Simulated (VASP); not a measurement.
# LaBi (zincblende type) (F-43m) in VASP: relaxation of cell and atoms with PBEsol

Aim: the relaxation of cell and atoms of LaBi (zincblende type) with PBEsol.

Everything below comes from runs of VASP 6.6.1. Logs are shortened: lines on timing, memory, paths and dates and some standing lists are left out, and cuts for length are marked.

## Step 1: The cell of the first run

Symmetry: F-43m, No. 216, cubic system. Conventional cell: a = 6.150 Å, b = 6.150 Å, c = 6.150 Å, α = 90.00°, β = 90.00°, γ = 90.00°. La (site symmetry -43m) has 4 Bi at 2.66 Å within 3.5 Å. Bi (site symmetry -43m) has 4 La at 2.66 Å within 3.5 Å.

## Step 2: Relaxation of cell and atoms, PBEsol, target pressure 29 GPa, at which the enthalpy is minimised

The input, INCAR:

```
PREC     = Accurate       # precision mode
ENCUT    = 600            # plane-wave cutoff, eV
EDIFF    = 1E-7           # SCF threshold, eV
ISMEAR   = -1             # smearing method
SIGMA    = 0.08           # smearing width, eV
LREAL    = F              # projectors in reciprocal space
LASPH    = T              # aspherical terms in the spheres
NELM     = 80             # most SCF steps
ALGO     = Normal         # electronic algorithm
ISIF     = 3              # what is computed and relaxed
LWAVE    = F              # write WAVECAR
LCHARG   = F              # write CHGCAR
GGA      = PS             # functional
IBRION   = 2              # ionic algorithm
NSW      = 60             # ionic steps
EDIFFG   = -0.005         # ionic threshold
PSTRESS  = 290.0
```

The input, KPOINTS:

```
regular mesh
0
Gamma
  12 12 12
```

The input, POSCAR:

```
LaBi
1.0
    0.0000000000      3.0748832296      3.0748832296
    3.0748832296      0.0000000000      3.0748832296
    3.0748832296      3.0748832296      0.0000000000
La Bi
1 1
Direct
    0.0000000000      0.0000000000      0.0000000000
    0.2500000000      0.2500000000      0.2500000000
```

Potentials or basis: VASP PAW PBE potentials, release 64 (La, Bi_d).

The run is started by

```
cat potpaw_PBE.64/La/POTCAR potpaw_PBE.64/Bi_d/POTCAR > POTCAR
mpirun -np 1 vasp_std > vasp.out
```

OUTCAR:

```text
PREC = Accurate
   ENCUT = 600
   EDIFF = 1E-7
   ISMEAR = -1
   LREAL = F
   LASPH = T
   NELM = 80
   ISIF = 3
   GGA = PS
   IBRION = 2
   NSW = 60
   EDIFFG = -0.005
   PSTRESS = 290.0

 ion  position               nearest neighbor table
   1  0.000  0.000  0.000-   2 2.66   2 2.66   2 2.66   2 2.66
   2  0.250  0.250  0.250-   1 2.66   1 2.66   1 2.66   1 2.66

  LATTYP: Found a face centered cubic cell.
 ALAT       =     6.1497664592

  Lattice vectors:

 A1 = (   0.0000000000,   3.0748832296,   3.0748832296)
 A2 = (   3.0748832296,   0.0000000000,   3.0748832296)
 A3 = (   3.0748832296,   3.0748832296,   0.0000000000)

Analysis of symmetry for initial positions (statically):
=====================================================================
 Subroutine PRICEL returns:
 Original cell was already a primitive cell.

 Routine SETGRP: Setting up the symmetry group for a
 face centered cubic supercell.

 Subroutine GETGRP returns: Found 24 space group operations
 (whereof 24 operations were pure point group operations)
 out of a pool of 48 trial point group operations.

The static configuration has the point symmetry T_d .

Analysis of symmetry for dynamics (positions and initial velocities):
=====================================================================
 Subroutine PRICEL returns:
 Original cell was already a primitive cell.

 Routine SETGRP: Setting up the symmetry group for a
 face centered cubic supercell.

 Subroutine GETGRP returns: Found 24 space group operations
 (whereof 24 operations were pure point group operations)
 out of a pool of 48 trial point group operations.

The dynamic configuration has the point symmetry T_d .

 Subroutine INISYM returns: Found 24 space group operations
 (whereof 24 operations are pure point group operations),
 and found     1 'primitive' translations

----------------------------------------------------------------------------------------

                                     Primitive cell

  volume of cell :      58.1455

  direct lattice vectors                    reciprocal lattice vectors
     0.000000000  3.074883230  3.074883230    -0.162607801  0.162607801  0.162607801
     3.074883230  0.000000000  3.074883230     0.162607801 -0.162607801  0.162607801
     3.074883230  3.074883230  0.000000000     0.162607801  0.162607801 -0.162607801

  length of vectors
     4.348541566  4.348541566  4.348541566     0.281644973  0.281644973  0.281644973

  position of ions in fractional coordinates (direct lattice)
     0.000000000  0.000000000  0.000000000
     0.250000000  0.250000000  0.250000000

  ion indices of the primitive-cell ions
   primitive index   ion index
                 1           1
                 2           2

----------------------------------------------------------------------------------------

 KPOINTS: regular mesh

Automatic generation of k-mesh.
 Grid dimensions read from file:
 generate k-points for:   12   12   12

 Generating k-lattice:

  Cartesian coordinates                     Fractional coordinates (reciprocal lattice)
    -0.013550650  0.013550650  0.013550650     0.083333333  0.000000000  0.000000000
     0.013550650 -0.013550650  0.013550650     0.000000000  0.083333333  0.000000000
     0.013550650  0.013550650 -0.013550650     0.000000000  0.000000000  0.083333333

  Length of vectors
     0.023470414  0.023470414  0.023470414

  Shift w.r.t. Gamma in fractional coordinates (k-lattice)
     0.000000000  0.000000000  0.000000000

 Subroutine IBZKPT returns following result:
 ===========================================

 Found     72 irreducible k-points:

 Following reciprocal coordinates:
            Coordinates               Weight
  0.000000  0.000000  0.000000      1.000000
  0.083333  0.000000  0.000000      8.000000
  0.166667  0.000000  0.000000      8.000000
  0.250000  0.000000  0.000000      8.000000
  0.333333  0.000000  0.000000      8.000000
  0.416667  0.000000  0.000000      8.000000
[... 16 lines left out ...]
  0.500000  0.166667  0.000000     24.000000
 -0.416667  0.166667  0.000000     24.000000
 [... further k-points ...]
   k-points           NKPTS =     72   k-points in BZ     NKDIM =     72   number of bands    NBANDS=     17
   number of dos      NEDOS =    301   number of ions     NIONS =      2
   total plane-waves  NPLWV =  46656
   dimension x,y,z NGX =    36 NGY =   36 NGZ =   36
   dimension x,y,z NGXF=    72 NGYF=   72 NGZF=   72
   ions per type =               1   1
   NGX,Y,Z   is equivalent  to a cutoff of  13.76, 13.76, 13.76 a.u.
   NGXF,Y,Z  is equivalent  to a cutoff of  27.53, 27.53, 27.53 a.u.
 SYSTEM =  unknown system
   PREC   = accura    normal or accurate (medium, high low for compatibility)
   ISTART =      0    job   : 0-new  1-cont  2-samecut
   ICHARG =      2    charge: 1-file 2-atom 10-const
   ISPIN  =      1    spin polarized calculation?
   LNONCOLLINEAR =      F non collinear calculations
   LSORBIT =      F    spin-orbit coupling
   LASPH  =      T    aspherical Exc in radial PAW
   ENCUT  =  600.0 eV  44.10 Ry    6.64 a.u.   8.69  8.69  8.69*2*pi/ulx,y,z
   NELM   =     80;   NELMIN=  2; NELMDL= -5     # of ELM steps
   EDIFF  = 0.1E-06   stopping-criterion for ELM
   LREAL  =      F    real-space projection
   EDIFFG = -.5E-02   stopping-criterion for IOM
   NSW    =     60    number of steps for IOM
   IBRION =      2    ionic relax: 0-MD 1-quasi-New 2-CG
   NFREE  =      1    steps in history (QN), initial steepest desc. (CG)
   ISIF   =      3    stress and relaxation
   ISYM   =      2    0-nonsym 1-usesym 2-fastsym
   POTIM  = 0.5000    time-step for ionic-motion
   TEBEG  =    0.0;   TEEND  =   0.0 temperature during run
   PSTRESS=  290.0 pullay stress
   NELECT =      26.0000    total number of electrons
   NUPDOWN=      -1.0000    fix difference up-down
   EMIN   =  10.00;   EMAX   =-10.00  energy-range for DOS
   EFERMI =   0.00;   METHOD = LEGACY
   ISMEAR =    -1;   SIGMA  =   0.08  broadening in eV -4-tet -1-fermi 0-gaus
   EFERMI_NEDOS =   21; number of points for ismear=-14 and -15
   IALGO  =     38    algorithm
   IMIX   =      4    mixing-type and parameters
     AMIX     =   0.40;   BMIX     =  1.00
     AMIX_MAG =   1.60;   BMIX_MAG =  1.00
  volume/ion in A,a.u.               =      29.07       196.19
  Fermi-wavevector in a.u.,A,eV,Ry     =   1.251874  2.365699 21.322898  1.567189
  Thomas-Fermi vector in A             =   2.385801
   LORBIT       =      0    0 simple, 1 ext, 2 COOP (PROOUT), +10 PAW based schemes
   GGA     = PS    functional components
   LHFCALC =     F    Hartree Fock is set to
   AEXX    =    0.0000 exact exchange contribution
   IVDW    =     0    specifies the selected vdW correction
   LEPSILON=     F    determine dielectric tensor
   LRPA    =     F    only Hartree local field effects (RPA)
 conjugate gradient relaxation of ions
 non-spin polarized calculation
  energy-cutoff  :      600.00
  volume of cell :       58.15
 maximum number of plane-waves:      1964
   NGX = 17   NGY = 17   NGZ = 17

--------------------------------------- Ionic step        1  -------------------------------------------

 number of electron      26.0000001 magnetization

 Free energy of the ion-electron system (eV)
  ---------------------------------------------------
  ext. energy  EPLUGINS =         0.00000000
  ---------------------------------------------------
  free energy    TOTEN  =        -6.83102136 eV

  energy without entropy =       -6.82152294  energy(sigma->0) =       -6.82627215

 E-fermi :   9.0973     XC(G=0): -10.3697

 val. band max:        9.0316119627   @ k =   0.5000   0.5000   0.0000
 cond. band min:       9.2504018181   @ k =  -0.3333   0.4167   0.0833
 fundamental gap:      0.2187898555
 Fermi energy:         9.0973095681

 k-point     1 :       0.0000    0.0000    0.0000
  band No.  band energies     occupation
      1     -23.2731      2.00000
      2     -13.7736      2.00000
      3     -13.7736      2.00000
      4     -13.7736      2.00000
      5     -13.4653      2.00000
      6     -13.4653      2.00000
[... 457 lines left out ...]
      4     -13.4770      2.00000
      5     -13.4647      2.00000
      6     -13.4643      2.00000
[... 9 lines left out ...]
     16      11.5041      0.00000
     17      11.7623      0.00000

 [... further k-points ...]
[... 5 lines left out ...]
  --------------------------------------------------------------------------------------
  -------------------------------------------------------------------------------------
  Total       16.9308002     16.9308002     16.9308002      0.0000000      0.0000000      0.0000000
  in kB      466.5220635    466.5220635    466.5220635      0.0000000      0.0000000      0.0000000
  external PRESSURE =     176.5220635 kB  Pullay stress =     290.0000000 kB
[... 97 lines left out ...]
  energy  without entropy=       -8.6200966567  energy(sigma->0) =       -8.62176338

  enthalpy is  TOTEN    =         3.3432432273 eV   P V=       11.9666733290

[... ionic steps 4 to 14 ...]

--------------------------------------- Ionic step       15  -------------------------------------------

 number of electron      26.0000004 magnetization

------------------------ aborting loop because EDIFF is reached ----------------------------------------
[... 71 lines left out ...]
--------------------------------------- Ionic step       17  -------------------------------------------

 number of electron      26.0000004 magnetization

 Free energy of the ion-electron system (eV)
  ---------------------------------------------------
  ext. energy  EPLUGINS =         0.00000000
  ---------------------------------------------------
  free energy    TOTEN  =        -8.45284849 eV

  energy without entropy =       -8.44901364  energy(sigma->0) =       -8.45093107

 E-fermi :   7.7539     XC(G=0):  -9.8315

 val. band max:        7.5311937923   @ k =  -0.2500   0.5000   0.2500
 cond. band min:       8.0167018704   @ k =  -0.2500   0.5000   0.2500
 fundamental gap:      0.4855080782
 Fermi energy:         7.7539124250

 k-point     1 :       0.0000    0.0000    0.0000
  band No.  band energies     occupation
      1     -24.6639      2.00000
      2     -14.6371      2.00000
      3     -14.6371      2.00000
      4     -14.6371      2.00000
      5     -14.4201      2.00000
      6     -14.4201      2.00000
[... 457 lines left out ...]
      4     -14.4476      2.00000
      5     -14.4220      2.00000
      6     -14.4195      2.00000
[... 9 lines left out ...]
     16      10.0619      0.00000
     17      10.2040      0.00000

 [... further k-points ...]
[... 5 lines left out ...]
  --------------------------------------------------------------------------------------
  -------------------------------------------------------------------------------------
  Total       11.7850987     11.7850987     11.7850987      0.0000000      0.0000000     -0.0000000
  in kB      289.8752055    289.8752055    289.8752055      0.0000000      0.0000000     -0.0000000
  external PRESSURE =      -0.1247945 kB  Pullay stress =     290.0000000 kB
[... 21 lines left out ...]
  energy  without entropy=       -8.4490136424  energy(sigma->0) =       -8.45093107

  enthalpy is  TOTEN    =         3.3373238130 eV   P V=       11.7901723019

 reached required accuracy - stopping structural energy minimisation
```

Wall time 21 min (1 thread of Intel Xeon 8259CL, shared host); peak memory 0.3 GiB.

What came out:

- Free energy: -8.4528 eV
- Relaxed volume: 32.57 Å³/atom
- Relaxed cell: a = 4.516 Å, b = 4.516 Å, c = 4.516 Å, α = 60.00°, β = 60.00°, γ = 60.00°
- Space group after relaxing (to 0.1 Å): F-43m (No. 216)
- Energy change on relaxing (the run minimises the enthalpy): -810.9 meV/atom
- Ionic steps: 17
- Pressure after relaxing: 29.0 GPa
- Band gap on the k mesh: 0.49 eV

The path:
```csv
step,energy change (eV),largest force (eV/Å),pressure (GPa),volume (Å³)
1,0.0000,0.0000,46.65,58.15
2,-3.6131,0.0000,3.09,89.48
3,-1.7924,0.0000,27.09,66.11
4,-1.6342,0.0000,28.85,65.21
5,-1.6077,0.0000,29.15,65.06
6,-1.6081,0.0000,29.14,65.06
7,-1.6094,0.0000,29.13,65.07
8,-1.6094,0.0000,29.13,65.07
9,-1.6095,0.0000,29.13,65.07
10,-1.6095,0.0000,29.13,65.07
11,-1.6096,0.0000,29.13,65.07
12,-1.6098,0.0000,29.13,65.07
13,-1.6102,0.0000,29.12,65.07
14,-1.6110,0.0000,29.11,65.08
15,-1.6125,0.0000,29.09,65.09
16,-1.6156,0.0000,29.06,65.10
17,-1.6218,0.0000,28.99,65.14
```

Final structure:
```
La Bi
1.0
     0.00000    3.19350    3.19350
     3.19350    0.00000    3.19350
     3.19350    3.19350    0.00000
La Bi
1 1
Direct
  0.00000 0.00000 0.00000
  0.25000 0.25000 0.25000
```

Caveat: the cell is relaxed towards a set pressure, so the run minimises the enthalpy, not the energy; the PAW data sets were made with another functional, which shifts forces and pressure a little; spin-orbit coupling is left out, which moves the levels of the heavy elements. A k mesh can miss the band edges.
